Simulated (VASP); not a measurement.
CaLa:

```
CELL_PARAMETERS angstrom
4.29472 0.00000 0.00000
0.00000 4.29472 0.00000
0.00000 0.00000 4.29472
ATOMIC_POSITIONS crystal
Ca 0.00000 0.00000 0.00000
La 0.50000 0.50000 0.50000
```

The cell was built by a generator and needn't be a form met in nature.

* Program: VASP 6.6.1
* Task: single point
* Functional: PBE
* Potentials or basis: VASP PAW PBE potentials, release 64 (Ca_sv, La)
* Cutoff: 520 eV
* k mesh: 6 × 6 × 6
* Occupations: fermi-dirac, width 0.05 eV
* Spin: no spin polarisation

On this cell: pressure -0.1 GPa; largest force zero by symmetry; band gap on the k mesh none (metal or under the smearing width).

The same run follows on a disturbed copy (atoms moved at random, drawn with an rms of 0.05 Å):

```
Ca La
1.0
     4.29472    0.00000    0.00000
     0.00000    4.29472    0.00000
     0.00000    0.00000    4.29472
Ca La
1 1
Direct
  0.99553 0.00861 0.99327
  0.50477 0.49995 0.49012
```

**Question.** What does the disturbed cell give?

**Answer.** The energy (extrapolated to zero smearing) moves by +2.0 meV/atom; pressure -0.1 GPa; largest force 0.143 eV/Å; band gap on the k mesh none (metal or under the smearing width).

Forces on the atoms (eV/Å):
```
Ca   0.101 -0.095 -0.035
La  -0.101  0.095  0.035
```

Cost: of two timed runs behind this (PBE single point; inputs of 2 atoms), the shorter needed 25 s of wall time and the longer 96 s, on one MPI rank of Intel Xeon Platinum 8259CL (Skylake/Cascade Lake). Launch command: `mpirun -np 1 vasp_std > vasp.out`. The hosts were shared, so the times are rough.
